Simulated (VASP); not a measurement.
# LuSe (Fm-3m) in VASP: relaxation of cell and atoms with PBEsol

Aim: the relaxation of cell and atoms of LuSe with PBEsol.

All numbers are computed with VASP 6.6.1; they aren't measurements. Logs are shortened: lines on timing, memory, paths and dates and some standing lists are left out, and cuts for length are marked.

### Step 1. The cell of the first run

It takes space group Fm-3m (No. 225, cubic). Conventional cell: a = 5.595 Å, b = 5.595 Å, c = 5.595 Å, α = 90.00°, β = 90.00°, γ = 90.00°. Lu (site symmetry m-3m) has 6 Se at 2.80 Å within 3.7 Å. Within 3.7 Å of Se (site symmetry m-3m) lie 6 Lu at 2.80 Å.

### Step 2. Relaxation of cell and atoms, PBEsol

INCAR reads:

```
SYSTEM = LuSe
PREC = Accurate
ENCUT = 600
EDIFF = 1E-6
ISMEAR = 0
SIGMA = 0.1
LREAL = .FALSE.
LASPH = .TRUE.
NELM = 60
ALGO = Normal
ISIF = 3
LWAVE = .FALSE.
LCHARG = .FALSE.
GGA = PS
IBRION = 2
NSW = 100
EDIFFG = -0.005
```

KPOINTS reads:

```
Automatic mesh
0
G
  14 14 14
  0 0 0
```

POSCAR reads:

```
LuSe
1.0
    0.0000000000      2.7972642879      2.7972642879
    2.7972642879      0.0000000000      2.7972642879
    2.7972642879      2.7972642879      0.0000000000
Lu Se
1 1
Direct
    0.5000000000      0.5000000000      0.5000000000
    0.0000000000      0.0000000000      0.0000000000
```

Potentials or basis: VASP PAW PBE potentials, release 64 (Lu, Se).

The run is started by

```console
$ cat potpaw_PBE.64/Lu/POTCAR potpaw_PBE.64/Se/POTCAR > POTCAR
$ mpirun -np 1 vasp_std > vasp.out
```

OUTCAR:

```text
SYSTEM = LuSe
   PREC = Accurate
   ENCUT = 600
   EDIFF = 1E-6
   ISMEAR = 0
   LREAL = .FALSE.
   LASPH = .TRUE.
   NELM = 60
   ISIF = 3
   GGA = PS
   IBRION = 2
   NSW = 100
   EDIFFG = -0.005

 ion  position               nearest neighbor table
   1  0.500  0.500  0.500-   2 2.80   2 2.80   2 2.80   2 2.80   2 2.80   2 2.80
   2  0.000  0.000  0.000-   1 2.80   1 2.80   1 2.80   1 2.80   1 2.80   1 2.80

  LATTYP: Found a face centered cubic cell.
 ALAT       =     5.5945285758

  Lattice vectors:

 A1 = (   0.0000000000,   2.7972642879,   2.7972642879)
 A2 = (   2.7972642879,   0.0000000000,   2.7972642879)
 A3 = (   2.7972642879,   2.7972642879,   0.0000000000)

Analysis of symmetry for initial positions (statically):
=====================================================================
 Subroutine PRICEL returns:
 Original cell was already a primitive cell.

 Routine SETGRP: Setting up the symmetry group for a
 face centered cubic supercell.

 Subroutine GETGRP returns: Found 48 space group operations
 (whereof 48 operations were pure point group operations)
 out of a pool of 48 trial point group operations.

The static configuration has the point symmetry O_h .

Analysis of symmetry for dynamics (positions and initial velocities):
=====================================================================
 Subroutine PRICEL returns:
 Original cell was already a primitive cell.

 Routine SETGRP: Setting up the symmetry group for a
 face centered cubic supercell.

 Subroutine GETGRP returns: Found 48 space group operations
 (whereof 48 operations were pure point group operations)
 out of a pool of 48 trial point group operations.

The dynamic configuration has the point symmetry O_h .

 Subroutine INISYM returns: Found 48 space group operations
 (whereof 48 operations are pure point group operations),
 and found     1 'primitive' translations

----------------------------------------------------------------------------------------

                                     Primitive cell

  volume of cell :      43.7754

  direct lattice vectors                    reciprocal lattice vectors
     0.000000000  2.797264288  2.797264288    -0.178746071  0.178746071  0.178746071
     2.797264288  0.000000000  2.797264288     0.178746071 -0.178746071  0.178746071
     2.797264288  2.797264288  0.000000000     0.178746071  0.178746071 -0.178746071

  length of vectors
     3.955929093  3.955929093  3.955929093     0.309597276  0.309597276  0.309597276

  position of ions in fractional coordinates (direct lattice)
     0.500000000  0.500000000  0.500000000
     0.000000000  0.000000000  0.000000000

  ion indices of the primitive-cell ions
   primitive index   ion index
                 1           1
                 2           2

----------------------------------------------------------------------------------------

 KPOINTS: Automatic mesh

Automatic generation of k-mesh.
 Grid dimensions read from file:
 generate k-points for:   14   14   14

 Generating k-lattice:

  Cartesian coordinates                     Fractional coordinates (reciprocal lattice)
    -0.012767576  0.012767576  0.012767576     0.071428571  0.000000000  0.000000000
     0.012767576 -0.012767576  0.012767576     0.000000000  0.071428571  0.000000000
     0.012767576  0.012767576 -0.012767576     0.000000000  0.000000000  0.071428571

  Length of vectors
     0.022114091  0.022114091  0.022114091

  Shift w.r.t. Gamma in fractional coordinates (k-lattice)
     0.000000000  0.000000000  0.000000000

 Subroutine IBZKPT returns following result:
 ===========================================

 Found    104 irreducible k-points:

 Following reciprocal coordinates:
            Coordinates               Weight
  0.000000  0.000000  0.000000      1.000000
  0.071429  0.000000  0.000000      8.000000
  0.142857  0.000000  0.000000      8.000000
  0.214286  0.000000  0.000000      8.000000
  0.285714  0.000000  0.000000      8.000000
  0.357143  0.000000  0.000000      8.000000
[... 16 lines left out ...]
  0.214286  0.142857  0.000000     24.000000
  0.285714  0.142857  0.000000     24.000000
 [... further k-points ...]
   k-points           NKPTS =    104   k-points in BZ     NKDIM =    104   number of bands    NBANDS=     19
   number of dos      NEDOS =    301   number of ions     NIONS =      2
   total plane-waves  NPLWV =  32768
   dimension x,y,z NGX =    32 NGY =   32 NGZ =   32
   dimension x,y,z NGXF=    64 NGYF=   64 NGZF=   64
   ions per type =               1   1
   NGX,Y,Z   is equivalent  to a cutoff of  13.45, 13.45, 13.45 a.u.
   NGXF,Y,Z  is equivalent  to a cutoff of  26.90, 26.90, 26.90 a.u.
 SYSTEM =  LuSe
   PREC   = accura    normal or accurate (medium, high low for compatibility)
   ISTART =      0    job   : 0-new  1-cont  2-samecut
   ICHARG =      2    charge: 1-file 2-atom 10-const
   ISPIN  =      1    spin polarized calculation?
   LNONCOLLINEAR =      F non collinear calculations
   LSORBIT =      F    spin-orbit coupling
   LASPH  =      T    aspherical Exc in radial PAW
   ENCUT  =  600.0 eV  44.10 Ry    6.64 a.u.   7.90  7.90  7.90*2*pi/ulx,y,z
   NELM   =     60;   NELMIN=  2; NELMDL= -5     # of ELM steps
   EDIFF  = 0.1E-05   stopping-criterion for ELM
   LREAL  =      F    real-space projection
   EDIFFG = -.5E-02   stopping-criterion for IOM
   NSW    =    100    number of steps for IOM
   IBRION =      2    ionic relax: 0-MD 1-quasi-New 2-CG
   NFREE  =      1    steps in history (QN), initial steepest desc. (CG)
   ISIF   =      3    stress and relaxation
   ISYM   =      2    0-nonsym 1-usesym 2-fastsym
   POTIM  = 0.5000    time-step for ionic-motion
   TEBEG  =    0.0;   TEEND  =   0.0 temperature during run
   PSTRESS=    0.0 pullay stress
   NELECT =      31.0000    total number of electrons
   NUPDOWN=      -1.0000    fix difference up-down
   EMIN   =  10.00;   EMAX   =-10.00  energy-range for DOS
   EFERMI =   0.00;   METHOD = LEGACY
   ISMEAR =     0;   SIGMA  =   0.10  broadening in eV -4-tet -1-fermi 0-gaus
   EFERMI_NEDOS =   21; number of points for ismear=-14 and -15
   IALGO  =     38    algorithm
   IMIX   =      4    mixing-type and parameters
     AMIX     =   0.40;   BMIX     =  1.00
     AMIX_MAG =   1.60;   BMIX_MAG =  1.00
  volume/ion in A,a.u.               =      21.89       147.71
  Fermi-wavevector in a.u.,A,eV,Ry     =   1.459213  2.757512 28.970903  2.129301
  Thomas-Fermi vector in A             =   2.575806
   LORBIT       =      0    0 simple, 1 ext, 2 COOP (PROOUT), +10 PAW based schemes
   GGA     = PS    functional components
   LHFCALC =     F    Hartree Fock is set to
   AEXX    =    0.0000 exact exchange contribution
   IVDW    =     0    specifies the selected vdW correction
   LEPSILON=     F    determine dielectric tensor
   LRPA    =     F    only Hartree local field effects (RPA)
 conjugate gradient relaxation of ions
 non-spin polarized calculation
 Gauss-broadening in eV      SIGMA  =   0.10
  energy-cutoff  :      600.00
  volume of cell :       43.78
 maximum number of plane-waves:      1476
   NGX = 15   NGY = 15   NGZ = 15

--------------------------------------- Ionic step        1  -------------------------------------------

 number of electron      31.0000001 magnetization

 Free energy of the ion-electron system (eV)
  ---------------------------------------------------
  ext. energy  EPLUGINS =         0.00000000
  ---------------------------------------------------
  free energy    TOTEN  =       -12.02953022 eV

  energy without entropy =      -12.02380092  energy(sigma->0) =      -12.02666557

------------------------ aborting loop because EDIFF is reached ----------------------------------------

  FORCE on cell =-STRESS in cart. coord.  units (eV):
  Direction    XX          YY          ZZ          XY          YZ          ZX
  --------------------------------------------------------------------------------------
  -------------------------------------------------------------------------------------
  Total       -0.4475726     -0.4475726     -0.4475726      0.0000000      0.0000000      0.0000000
  in kB      -16.3811197    -16.3811197    -16.3811197      0.0000000      0.0000000      0.0000000
  external PRESSURE =     -16.3811197 kB  Pullay stress =       0.0000000 kB
[... 57 lines left out ...]
  energy  without entropy=      -12.0253104084  energy(sigma->0) =      -12.02806589

--------------------------------------- Ionic step        3  -------------------------------------------

 number of electron      31.0000005 magnetization

 Free energy of the ion-electron system (eV)
  ---------------------------------------------------
  ext. energy  EPLUGINS =         0.00000000
  ---------------------------------------------------
  free energy    TOTEN  =       -12.03350829 eV

  energy without entropy =      -12.02790026  energy(sigma->0) =      -12.03070427

 E-fermi :   5.7793     XC(G=0): -11.2855

 val. band max:        5.7437073875   @ k =  -0.0714   0.0714   0.0000
 cond. band min:       5.7848772624   @ k =   0.3571   0.1429   0.0714
 fundamental gap:      0.0411698749
 Fermi energy:         5.7793161874

 k-point     1 :       0.0000    0.0000    0.0000
  band No.  band energies     occupation
      1     -51.5185      2.00000
      2     -22.1872      2.00000
      3     -22.1872      2.00000
      4     -22.1872      2.00000
      5     -10.1020      2.00000
      6      -0.4156      2.00000
[... 11 lines left out ...]
     18       5.5418      1.99922
     19       6.0994      0.00001
[... 489 lines left out ...]
      3     -22.2092      2.00000
      4     -22.2051      2.00000
      5      -9.4617      2.00000
      6      -0.6939      2.00000
[... 11 lines left out ...]
     18       7.2394      0.00000
     19       8.2064      0.00000

 [... further k-points ...]

------------------------ aborting loop because EDIFF is reached ----------------------------------------

  FORCE on cell =-STRESS in cart. coord.  units (eV):
  Direction    XX          YY          ZZ          XY          YZ          ZX
  --------------------------------------------------------------------------------------
  -------------------------------------------------------------------------------------
  Total       -0.0076468     -0.0076468     -0.0076468     -0.0000000     -0.0000000     -0.0000000
  in kB       -0.2847588     -0.2847588     -0.2847588     -0.0000000     -0.0000000     -0.0000000
  external PRESSURE =      -0.2847588 kB  Pullay stress =       0.0000000 kB
[... 17 lines left out ...]
  FREE ENERGIE OF THE ION-ELECTRON SYSTEM (eV)
  ---------------------------------------------------
  free  energy   TOTEN  =       -12.0335082914 eV

  energy  without entropy=      -12.0279002563  energy(sigma->0) =      -12.03070427

 reached required accuracy - stopping structural energy minimisation
```

Run time: 5 min. Hardware: 1 thread of Intel Xeon 8259CL, shared host; peak memory 0.28 GiB.

What came out:

```yaml
Free_energy: -12.0335 eV
Relaxed_volume: 21.51 Å³/atom
Relaxed_cell: a = 3.933 Å, b = 3.933 Å, c = 3.933 Å, α = 60.00°, β = 60.00°, γ = 60.00°
Space_group_after_relaxing_to_0.1_Å: Fm-3m (No. 225)
Energy_gained_by_relaxing: 2.0 meV/atom
Ionic_steps: 3
Pressure_after_relaxing: 0.0 GPa
Band_gap_on_the_k_mesh: zero (an odd number of electrons rules out a gap without spin polarisation)
```

Step by step:
| step | energy change (eV) | largest force (eV/Å) | pressure (GPa) | volume (Å³) |
| --- | --- | --- | --- | --- |
| 1 | 0.0000 | 0.0000 | -1.64 | 43.78 |
| 2 | -0.0013 | 0.0000 | 1.16 | 42.37 |
| 3 | -0.0040 | 0.0000 | -0.03 | 43.02 |

Final structure:
```yaml
crystal:
  lattice:
    - [0.00000, 2.78117, 2.78117]
    - [2.78117, 0.00000, 2.78117]
    - [2.78117, 2.78117, 0.00000]
  atoms:
    - { symbol: Lu, position: [0.50000, 0.50000, 0.50000] }
    - { symbol: Se, position: [0.00000, 0.00000, 0.00000] }
```

Levels at points of the mesh, in eV from the Fermi level:
```csv
k point,band 14,band 15,band 16,band 17,band 18,band 19
"(0.00, 0.00, 0.00)",-2.90,-2.90,-0.24,-0.24,-0.24,0.32
"(0.50, 0.00, 0.00)",-5.18,-5.18,1.61,2.62,2.73,2.73
"(0.50, 0.50, 0.00)",-4.03,-4.03,-2.43,1.15,1.98,3.81
```

Caveat: the PAW data sets were made with another functional, which shifts forces and pressure a little; spin-orbit coupling is left out, which moves the levels of the heavy elements.

The gap in the log of VASP goes by the Fermi energy; the results here count the filled bands.